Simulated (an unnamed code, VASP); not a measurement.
## AsP in two plane-wave programs

Wanted: the spread between two codes on one cell, functional and k mesh. The cell is taken from a series of runs on this material, whose earlier steps may have relaxed, scaled, displaced or heated it; both programs get it as it stands.

Calculated with the unnamed code; plane waves, with VASP 6.6.1 beside it; HSE06.

### Step 1. The structure

The cell holds 2 atoms: 1 P and 1 As. Its edges and angles: a = 3.375 Å, b = 3.375 Å, c = 25.800 Å, α = 90.0°, β = 90.0°, γ = 120.0°. Vacuum lies along c.

Coordinates:

```xyz
2
Lattice="3.3750 0.0000 0.0000 -1.6875 2.9228 0.0000 0.0000 0.0000 25.8000" Properties=species:S:1:pos:R:3
P     0.0000    1.9485   13.5568
As    1.6875    0.9743   12.2432
```

### Step 2. VASP: single point, HSE06

With cell and atoms fixed, the geometry can't cause a difference; cores, projectors, grids and the points listed under the comparison can.

Lines of VASP's logs that name or quote its potential files are left out.

The run reads the wave functions of an earlier VASP run, which isn't shown here.

The input, INCAR:

```
SYSTEM = AsP
PREC = Accurate
ENCUT = 400
EDIFF = 1E-06
NELM = 100
ISMEAR = 0
SIGMA = 0.01
LREAL = .FALSE.
ALGO = Normal
LHFCALC = .TRUE.
AEXX = 0.25
GGA = PE
HFSCREEN = 0.208
LASPH = .TRUE.
NBANDS = 11
PRECFOCK = Fast
LORBIT = 11
LWAVE = .FALSE.
LCHARG = .FALSE.
KPAR = 4
NCORE = 2
ISIF = 2
LDIPOL = .TRUE.
IDIPOL = 3
DIPOL = 0.5 0.5 0.5
LVHAR = .TRUE.
```

The input, POSCAR:

```
AsP
1.0
    3.3749799470      0.0000000000      0.0000000000
   -1.6874899735      2.9228183713      0.0000000000
    0.0000000000      0.0000000000     25.8000000000
P As
1 1
Direct
    0.3333333333      0.6666666667      0.5254563067
    0.6666666667      0.3333333333      0.4745436933
```

The input, KPOINTS:

```
Automatic mesh
0
Gamma
6 6 1
0 0 0
```

PAW data sets: P and As (PBE family, release 64).

Command:

```
> mpirun -np 8 vasp_std
```

Numbers of over 12 decimals in the logs are rounded to 6 here.

Output:

```text
[banner, memory and clock lines left out]
running    8 mpi-ranks, on    1 nodes
 distrk:  each k-point on    2 cores,    4 groups
 distr:  one band on    2 cores,    1 groups

 POSCAR found type information on POSCAR P As
 POSCAR found :  2 types and       2 ions
 LDA part: xc-table for (Slater+PW92), standard interpolation
 found WAVECAR, reading the header
 POSCAR, INCAR and KPOINTS ok, starting setup
 FFT: planning ... GRIDC
 FFT: planning ... GRID_SOFT
 FFT: planning ... GRID
 reading WAVECAR
 the WAVECAR file was read successfully
 initial charge from wavefunction
 entering main loop
       N       E                     dE             d eps       ncg     rms          rms(c)
DAV:   1    -0.119163857672E+02   -0.11916E+02   -0.52962E-01   178   0.471E+00    0.222E+00
DAV:   2    -0.119187826355E+02   -0.23969E-02   -0.11958E-02   188   0.654E-01    0.144E+00
DAV:   3    -0.119176024353E+02    0.11802E-02   -0.22822E-03   208   0.238E-01    0.844E-01
DAV:   4    -0.119172165570E+02    0.38588E-03   -0.38196E-04   218   0.106E-01    0.476E-01
DAV:   5    -0.119170804787E+02    0.13608E-03   -0.12883E-04   202   0.571E-02    0.268E-01
DAV:   6    -0.119170425720E+02    0.37907E-04   -0.43600E-05   223   0.331E-02    0.148E-01
DAV:   7    -0.119170311670E+02    0.11405E-04   -0.10126E-05   186   0.165E-02    0.834E-02
DAV:   8    -0.119170297581E+02    0.14089E-05   -0.47103E-06   199   0.108E-02    0.466E-02
DAV:   9    -0.119170324593E+02   -0.27012E-05   -0.16761E-06   180   0.647E-03    0.259E-02
DAV:  10    -0.119170366140E+02   -0.41547E-05   -0.67147E-07   186   0.386E-03    0.145E-02
DAV:  11    -0.119170400962E+02   -0.34822E-05   -0.40867E-07   186   0.277E-03    0.818E-03
DAV:  12    -0.119170441679E+02   -0.40717E-05   -0.33759E-07   178   0.227E-03    0.480E-03
DAV:  13    -0.119170470659E+02   -0.28980E-05   -0.25219E-07   189   0.187E-03    0.300E-03
DAV:  14    -0.119170501697E+02   -0.31037E-05   -0.21926E-07   175   0.168E-03    0.210E-03
DAV:  15    -0.119170531288E+02   -0.29592E-05   -0.19011E-07   181   0.152E-03    0.168E-03
DAV:  16    -0.119170551414E+02   -0.20125E-05   -0.14346E-07   165   0.129E-03    0.147E-03
DAV:  17    -0.119170575955E+02   -0.24542E-05   -0.14413E-07   181   0.127E-03    0.135E-03
DAV:  18    -0.119170593032E+02   -0.17076E-05   -0.11152E-07   157   0.111E-03    0.127E-03
DAV:  19    -0.119170607349E+02   -0.14317E-05   -0.96799E-08   173   0.103E-03    0.120E-03
DAV:  20    -0.119170624572E+02   -0.17223E-05   -0.96589E-08   162   0.101E-03    0.114E-03
DAV:  21    -0.119170635992E+02   -0.11420E-05   -0.76015E-08   165   0.899E-04    0.108E-03
DAV:  22    -0.119170646181E+02   -0.10189E-05   -0.67195E-08   154   0.848E-04    0.103E-03
DAV:  23    -0.119170658335E+02   -0.12154E-05   -0.69295E-08   162   0.846E-04    0.990E-04
DAV:  24    -0.119170666605E+02   -0.82699E-06   -0.54809E-08   154   0.760E-04
   1 F= -.11917067E+02 E0= -.11917067E+02  d E =-.310444E-14
```

Hardware: 8 MPI ranks of AMD EPYC 9R45 (Zen 5), shared host.

From OUTCAR (step 2):

```text
ion  position               nearest neighbor table
   1  0.333  0.667  0.525-   2 2.35   2 2.35   2 2.35
   2  0.667  0.333  0.475-   1 2.35   1 2.35   1 2.35

  LATTYP: Found a hexagonal cell.
 ALAT       =     3.3749799470
 C/A-ratio  =     7.6444898652

 Subroutine GETGRP returns: Found  6 space group operations
 (whereof  6 operations were pure point group operations)

The static configuration has the point symmetry C_3v.

 Found      7 irreducible k-points:

   k-points           NKPTS =      7   k-points in BZ     NKDIM =     36   number of bands    NBANDS=     11

   dimension x,y,z NGX =    24 NGY =   24 NGZ =  168
   dimension x,y,z NGXF=    48 NGYF=   48 NGZF=  336

   ENCUT  =  400.0 eV  29.40 Ry    5.42 a.u.   5.50  5.50 42.07*2*pi/ulx,y,z

   NELECT =      10.0000    total number of electrons

 k-points in reciprocal lattice and weights: Automatic mesh
   0.00000000  0.00000000  0.00000000       0.028
   0.16666667 -0.00000000  0.00000000       0.167
   0.33333333 -0.00000000  0.00000000       0.167
   0.50000000  0.00000000  0.00000000       0.083
   0.16666667  0.16666667  0.00000000       0.167
   0.33333333  0.16666667  0.00000000       0.333
   0.33333333  0.33333333  0.00000000       0.056

  exchange ACFDT corr.  =         0.00000000  see jH, gK, PRB 81, 115126

 dipolmoment           0.000000      0.000000      0.028859 electrons x Angstroem

 average (electrostatic) potential at core
       1 -88.7810       2 -54.6138

 E-fermi :  -4.3791

 k-point     1 :       0.0000    0.0000    0.0000
  band No.  band energies     occupation
      1     -20.1111      2.00000
      2     -12.1047      2.00000
      3      -5.2218      2.00000
      4      -4.4294      2.00000
      5      -4.4294      2.00000
      6      -0.4239      0.00000
      7       0.3030      0.00000
      8       0.3030      0.00000
      9       1.1109      0.00000
     10       1.4968      0.00000
    ...

 k-point     2 :       0.1667   -0.0000    0.0000
  band No.  band energies     occupation
      1     -19.6386      2.00000
      2     -11.8924      2.00000
      3      -7.1173      2.00000
      4      -5.2681      2.00000
      5      -4.9845      2.00000
      6      -0.9764      0.00000
      7       1.1975      0.00000
      8       1.2828      0.00000
      9       1.8457      0.00000
     10       2.0973      0.00000
    ...

 k-point     3 :       0.3333   -0.0000    0.0000
  band No.  band energies     occupation
      1     -18.2806      2.00000
      2     -12.6534      2.00000
      3      -8.9777      2.00000
      4      -6.3699      2.00000
      5      -5.1402      2.00000
      6      -2.0107      0.00000
      7       0.3746      0.00000
      8       1.6730      0.00000
      9       2.8885      0.00000
     10       3.2913      0.00000
    ...

  Total        0.6738520      0.6738520     -0.2357235      0.0000000      0.0000000     -0.0000000
  in kB        4.2421143      4.2421143     -1.4839551      0.0000000      0.0000000     -0.0000000
  external PRESSURE =       2.3334245 kB  Pullay stress =       0.0000000 kB

  energy-cutoff  :      400.00
  volume of cell :      254.50
      direct lattice vectors                 reciprocal lattice vectors
     3.374979947  0.000000000  0.000000000     0.296298057  0.171067763  0.000000000
    -1.687489973  2.922818371  0.000000000     0.000000000  0.342135526  0.000000000
     0.000000000  0.000000000 25.800000000     0.000000000  0.000000000  0.038759690

 POSITION                                       TOTAL-FORCE (eV/Angst)
 -----------------------------------------------------------------------------------
     -0.00000      1.94855     13.55677         0.000000      0.000000     -0.171772
      1.68749      0.97427     12.24323        -0.000000     -0.000000      0.171772
 -----------------------------------------------------------------------------------
    total drift:                                0.000000     -0.000000     -0.000265

  FREE ENERGIE OF THE ION-ELECTRON SYSTEM (eV)
  ---------------------------------------------------
  free  energy   TOTEN  =       -11.9170666605 eV

  energy  without entropy=      -11.9170666605  energy(sigma->0) =      -11.91706666

 vacuum level on the upper side and lower side of the slab         1.944         1.417

 total charge
# of ion       s       p       d       tot
------------------------------------------
    1        1.103   1.355   0.000   2.458
    2        1.299   1.447   0.067   2.812
--------------------------------------------------
tot          2.401   2.802   0.067   5.270

[... 3 further parts left out ...]
```

### Step 3. The unnamed code: single point, HSE06

The unnamed code runs on its PAW soft_1 files.

The same cell, functional and mesh now go to the unnamed code, which takes its cutoff from its data sets.

The input, input.yaml:

```yaml
crystal:
  lattice:
    - [3.374979947, 0.0, 0.0]
    - [-1.6874899735, 2.9228183713, 0.0]
    - [0.0, 0.0, 25.8]
  atoms:
    - { symbol: P, position: [0.3333333333, 0.6666666667, 0.5254563067] }
    - { symbol: As, position: [0.6666666667, 0.3333333333, 0.4745436933] }
  periodic: [true, true, false]
kpoints:
  mp_grid: { grid: [6, 6, 1] }
  band_path:
    path:
      - [0.0, 0.0, 0.0]
      - [0.5, 0.0, 0.0]
      - [0.3333333333, 0.3333333333, 0.0]
      - [0.0, 0.3333333333, 0.0]
      - [0.3, 0.0, 0.0]
    npoints: 1
hamiltonian:
  xc: hse06
  pseudopotentials: { kind: paw, paw: { folder: soft_1 } }
scf:
  occupations: { method: fixed }
  n_extra_bands: 4
output:
  eigenvalues: true
  write_density: true
  write_potential: true
  elf: true
  volumetric_format: npy
```

Command:

```
> dft run input.yaml --threads 4 --pin off --max-ram 17510MiB --backend cpu --events-out ev --progress --plain --runs-dir out
```

Output:

```text
scf.n_extra_bands = 4 over 10 filled bands (N_el = 20.0): the run solves 14 bands
Engine: dft, aarch64-unknown-linux-gnu
Pseudopotentials: kind: paw
Pseudopotential: P, paw, valence charge 5, recommended cutoff 420 eV (normal), soft_1/P.paw
Pseudopotential: As, paw, valence charge 15, recommended cutoff 420 eV (normal), soft_1/As.paw
Functional definition: HSE06
  parameter a = 0.25
  parameter omega = 0.11/bohr
  exchange = pbe_x - a*pbe_x_sr(omega) + a*exact_x_sr(omega)
  correlation = pbe_c
davidson cushion auto → on  (no smearing: the cushion is to keep the highest requested band from converging to the state above it; pin scf.eigensolver.cushion to override)
Crystal: 2 atoms, lattice volume = 254.503 Å³
Basis set: ecut = 420 eV, 5031 PW (Γ)
Bands: 14, of which v1, the nominal top of the filled ones, is band 10 counted from 1 (9 counted from 0)
Symmetry: 6 space group operations
Space group: P3m1 (ITA 156), of the structure as read, at distance tolerance 6.3e-5 Å
k-points: 7 of 36 (time reversal used)
Non-local potential: P, projectors of the file, l = 0: 2, l = 1: 2, l = 2: 1
Non-local potential: As, projectors of the file, l = 0: 2, l = 1: 2, l = 2: 3, l = 3: 1
PAW form: soft (Blöchl's): semilocal exchange-correlation on the pseudo side does not see the compensation charge
PAW frozen core: P, regenerated for the run's functional, and the local potential with it (the file was generated under x = pbe(κ = 0.804, μ = 0.219515), c = pbe(β = 0.066725))
PAW frozen core: As, regenerated for the run's functional, and the local potential with it (the file was generated under x = pbe(κ = 0.804, μ = 0.219515), c = pbe(β = 0.066725))
PAW one-centre angular grid: P, 110 points (default); XC on 64 Gauss nodes
PAW one-centre angular grid: As, 590 points (default); XC on 64 Gauss nodes
Initial density: superposition of atomic densities (neutral atoms: chi_scale 0, normalization atom)
Initial wavefunctions: pseudopotential atomic-orbital guess
Functional: x = pbe(κ = 0.804, μ = 0.219515), c = pbe(β = 0.066725), warm-up for x = pbe(κ = 0.804, μ = 0.219515) + 0.25 (exact − pbe) at short range (hse, ω = 0.207870 Å⁻¹), c = pbe(β = 0.066725); HSE06 as pw.x's `hse` composes it (authors' and Libxc's form: `xc: wpbeh`)
iter 1 solved again at ethr=2.95e-3 eV; its pass at ethr=1.00e-1 eV (dr2=5.89e-1 eV) is discarded
SCF iter   1: F=—  HF=-5611.759860 eV  |F-HF|=—  |Δ(HF+E_count)|=         —  Δρ=1.41e-2  dr2=5.83e-1  ethr=2.95e-3  ⟨swp⟩=6.9  Hψ=654  notcnv=0
preconditioner: auto → none  [insulator: Δε(μ)=1.903 eV  Ē_g=10.070 eV  n_scr=14 (ndim 8)  ℏωp=7.4 eV  f_vac=0.773]
SCF iter   2: F=—  HF=-5611.852228 eV  |F-HF|=—  |Δ(HF+E_count)|=   9.24e-2  Δρ=9.72e-3  dr2=1.57e0  ethr=2.91e-3  ⟨swp⟩=4.9  Hψ=294  notcnv=0  defer=11  recentre
SCF iter   3: F=—  HF=-5611.724351 eV  |F-HF|=—  |Δ(HF+E_count)|=   1.28e-1  Δρ=8.93e-3  dr2=4.87e-1  ethr=2.91e-3  ⟨swp⟩=4.6  Hψ=283  notcnv=0  defer=2
iter 4 solved again at ethr=5.73e-5 eV; its pass at ethr=2.44e-3 eV (dr2=1.15e-2 eV) is discarded
SCF iter   4: F=—  HF=-5611.658686 eV  |F-HF|=—  |Δ(HF+E_count)|=   6.57e-2  Δρ=2.71e-3  dr2=1.07e-2  ethr=5.73e-5  ⟨swp⟩=4.9  Hψ=541  notcnv=0  defer=1
SCF iter   5: F=—  HF=-5611.658156 eV  |F-HF|=—  |Δ(HF+E_count)|=   5.31e-4  Δρ=3.77e-4  dr2=5.28e-4  ethr=5.36e-5  ⟨swp⟩=2.6  Hψ=229  notcnv=0  defer=1
SCF iter   6: F=-5611.658185 eV  HF=-5611.658197 eV  |F-HF|=1.13e-5  |Δ(HF+E_count)|=   4.12e-5  Δρ=1.61e-4  dr2=4.04e-5  ethr=2.64e-6  ⟨swp⟩=4.1  Hψ=330  notcnv=0
SCF 1 stopped early in 6 iterations: F = -5611.658185 eV  dr2 = 4.04e-5
  greatest PAW one-centre occupation: 0.999 electrons in one spin orbital (limit 2), on the As atom at site 1 (counted from 0), in its partial waves of l = 2
Initial density: handed on by an earlier stage of this run
Initial wavefunctions: those handed on with the density
Functional: x = pbe(κ = 0.804, μ = 0.219515) + 0.25 (exact − pbe) at short range (hse, ω = 0.207870 Å⁻¹), c = pbe(β = 0.066725); HSE06 as pw.x's `hse` composes it (authors' and Libxc's form: `xc: wpbeh`)
Exchange kernel: α = 0.2500, screened, ω = 0.2079 Å⁻¹, Wigner–Seitz truncation, v(0) = 1045.5880 eV·Å³, q-mesh 6×6×1, nearest image of the exchange supercell L = 20.25 Å, pair-density grid 15×15×108, without the augmentation charges, whose exchange is taken in its separable form by FFT convolution over the k-point mesh (sized by the pseudopotential files, 20×20×180 at the most)
Frozen-core exchange: fock
SCF iter   1: F=—  HF=-5613.244904 eV  |F-HF|=—  |Δ(HF+E_count)|=         —  Δρ=2.10e-3  dr2=7.76e-3  ethr=2.02e-6  ⟨swp⟩=13.4  Hψ=644  notcnv=0
preconditioner: auto → none  [insulator: Δε(μ)=2.350 eV  Ē_g=11.241 eV  n_scr=14 (ndim 8)  ℏωp=7.4 eV  f_vac=0.781]
SCF iter   2: F=—  HF=-5613.236947 eV  |F-HF|=—  |Δ(HF+E_count)|=   7.96e-3  Δρ=6.81e-4  dr2=1.41e-3  ethr=2.02e-6  ⟨swp⟩=4.3  Hψ=419  notcnv=0
SCF iter   3: F=—  HF=-5613.236711 eV  |F-HF|=—  |Δ(HF+E_count)|=   2.36e-4  Δρ=2.30e-4  dr2=5.53e-4  ethr=2.02e-6  ⟨swp⟩=3.6  Hψ=287  notcnv=0  defer=1
SCF iter   4: F=—  HF=-5613.242115 eV  |F-HF|=—  |Δ(HF+E_count)|=   5.40e-3  Δρ=2.66e-4  dr2=1.23e-4  ethr=2.59e-7  ⟨swp⟩=5.9  Hψ=457  notcnv=0  defer=2
SCF iter   5: F=—  HF=-5613.242055 eV  |F-HF|=—  |Δ(HF+E_count)|=   6.00e-5  Δρ=2.62e-5  dr2=1.26e-5  ethr=2.59e-7  ⟨swp⟩=3.4  Hψ=321  notcnv=0  defer=1
SCF iter   6: F=-5613.242142 eV  HF=-5613.242144 eV  |F-HF|=2.07e-6  |Δ(HF+E_count)|=   8.95e-5  Δρ=4.45e-5  dr2=4.07e-6  ethr=6.26e-9  ⟨swp⟩=6.3  Hψ=466  notcnv=0  defer=4
SCF 2 stopped early in 6 iterations: F = -5613.242142 eV  dr2 = 4.07e-6
hybrid outer 1: dexx = +6.382e-3 eV, tail = 5.21e-5 eV
Exchange kernel: α = 0.2500, screened, ω = 0.2079 Å⁻¹, Wigner–Seitz truncation, v(0) = 1045.5880 eV·Å³, q-mesh 6×6×1, nearest image of the exchange supercell L = 20.25 Å, pair-density grid 15×15×108, without the augmentation charges, whose exchange is taken in its separable form by FFT convolution over the k-point mesh (sized by the pseudopotential files, 20×20×180 at the most)
Frozen-core exchange: fock
SCF iter   1: F=—  HF=-5613.242384 eV  |F-HF|=—  |Δ(HF+E_count)|=         —  Δρ=2.39e-5  dr2=1.96e-6  ethr=1.30e-6  ⟨swp⟩=2.7  Hψ=229  notcnv=0
preconditioner: auto → none  [insulator: Δε(μ)=2.407 eV  Ē_g=11.274 eV  n_scr=14 (ndim 8)  ℏωp=7.4 eV  f_vac=0.782]
iter 2 solved again at ethr=4.39e-10 eV; its pass at ethr=9.53e-9 eV (dr2=8.78e-8 eV) is discarded
SCF iter   2: F=—  HF=-5613.242385 eV  |F-HF|=—  |Δ(HF+E_count)|=   2.36e-7  Δρ=6.92e-6  dr2=1.40e-7  ethr=4.39e-10  ⟨swp⟩=3.3  Hψ=612  notcnv=0  defer=3
SCF iter   3: F=-5613.242385 eV  HF=-5613.242385 eV  |F-HF|=1.17e-8  |Δ(HF+E_count)|=   2.74e-8  Δρ=2.34e-6  dr2=5.29e-8  ethr=4.39e-10  ⟨swp⟩=3.4  Hψ=316  notcnv=0  defer=1
SCF 3 converged in 3 iterations: F = -5613.242385 eV  dr2 = 5.29e-8
hybrid outer 2: dexx = +2.856e-7 eV, tail = 1.29e-7 eV, Δε = 2.15e-3 eV (about 2.22e-4 eV left of the loop's levels)
NSCF: frozen V_eff on 5 k-points
WARN: The output density's exchange-correlation potential varies sharply where the density is thin. Do not read a vacuum level from v_tot or v_xc, or from such a field of the output density. On a cell that repeats whose density bears no net charge and no dipole along the vacuum's axis use v_es (v_loc + v_h of the components); under efield.dipole_correction with no amplitude use v_es + v_field, which holds any externa [...]
hybrid SCF converged: 2 outer / 9 inner (+6 warm-up), last move |dexx| = 2.86e-7 eV, tail = 1.29e-7 eV
Stability not checked: this state was not tested for a lower state beside it, because the functional holds exact exchange (a hybrid, or Hartree-Fock), whose exchange loop this test does not read (fock_operator; see scf.lower_state_search)
Free energy (F): -5613.242385 eV
Frozen-core exchange: fock
Harris-Foulkes:  -5613.242385 eV  (|F-HF|=1.17e-8)
Internal energy: -5613.242385 eV  (E = F + TS)
E sigma→0 (E₀):  -5613.242385 eV
Fermi energy:    -6.111160 eV
--- Per-component energies (eV) ---
  E_band       = -567.624089
  E_kinetic    = 163.987133
  E_local      = -22593.349204  (includes V_loc(G=0)·N_el)
  E_nonlocal   = -362.156616
  E_hartree    = 11262.602528
  E_xc         = -115.474802
  E_vxc        = -108.043751  (∫ρ·V_xc dr)
  E_exx        = -69.068388  (= α·E_x^exact, valence–valence)
  E_paw        = -2529.345476  (= ΣΔE_a)
  E_vpaw       = -55.136463  (= ΣTr[D̂ρ^β])
  E_aug_tail   = -0.000006  (compensation charges beyond the density's cutoff)
  E_ewald      = 8630.398334
  E_core_change = -0.835889  (= ΣΔE_core)
  E_smearing   = -0.000000  (= −TS)
  E_closure    = -0.000000  (closes the sum)
  Σ components = -5613.242385   (vs F -5613.242385, Δ=9.09e-13)
--- Band table (eV; the first three rows and the last of 7) ---
  k-point 0: bands = [... 6 lower, -13.7886, -6.9144, -6.1112, -6.1112, -2.1159, -1.3785, -1.3785, -0.6303]
  k-point 1: bands = [... 6 lower, -13.5739, -8.8052, -6.9520, -6.6748, -2.6642, -0.4831, -0.4412, 0.1751]
  k-point 2: bands = [... 6 lower, -14.3312, -10.6702, -8.0564, -6.8260, -3.7042, -1.3180, -0.0096, 1.1485]
  k-point 6: bands = [... 6 lower, -16.8184, -11.7310, -8.3706, -8.3529, -3.5081, -0.2058, -0.0176, 3.0111]
  the weakly bound empty levels are not read free of the cell's end (exact_exchange)
```

Run time: 45 s. Hardware: 4 threads of Arm Neoverse V1, shared host; peak memory 1.5 GiB.

### Step 4. Differences

Known differences besides the potentials themselves: exact exchange at q = 0 is treated differently, which shows on coarse meshes; VASP keeps PBE cores, the unnamed code makes them for the functional; fixed occupations in the unnamed code, narrow Gaussian smearing in VASP; the unnamed code cuts the interaction across the vacuum, VASP repeats the sheet with a dipole correction (LDIPOL); the data sets hold 20 valence electrons in the unnamed code (on its PAW soft_1 files) and 10 in VASP; the cutoff is 420 eV in the unnamed code and 400 eV in VASP; VASP takes a coarser grid for exact exchange (PRECFOCK = Fast). Total energies have different zeros and are not compared.

Compared:

```tsv
quantity	unnamed code	VASP	difference
gap on the k mesh (eV)	2.407	2.419	-0.012
```

A gap on the mesh is an upper bound, since the band edges may lie between its points. Where the cell holds vacuum, a pressure given here is an average over it and none of the material.

### Step 5. Results

```
difference in gap on the k mesh (single point, HSE06) : -0.012 eV
```

**Reading.** The difference in gap on the k mesh is -0.012 eV (single point, HSE06), within the 0.08 eV picked in this series as the mark of a large difference. The data sets hold unlike numbers of valence electrons (20 in the unnamed code and 10 in VASP), so part of the differences may come from the potentials. Such differences can come from data sets, numerical settings and the points named under the comparisons, not from the functional's error against experiment.

[Lines on the potential files, build, host, timing and source positions are cut from VASP's logs without a mark.]

[Logs are printed without paths, hosts, clocks, repeated set-up lines and the standing remarks that a program may print on its own settings, such as how far it seeks lower states.]

[Hosts, paths, dates, database ids (printed as entryN), source tags and the programs' standing remarks are cut or masked in the printed files.]

[VASP runs that did not converge can be left out without a line of their own.]
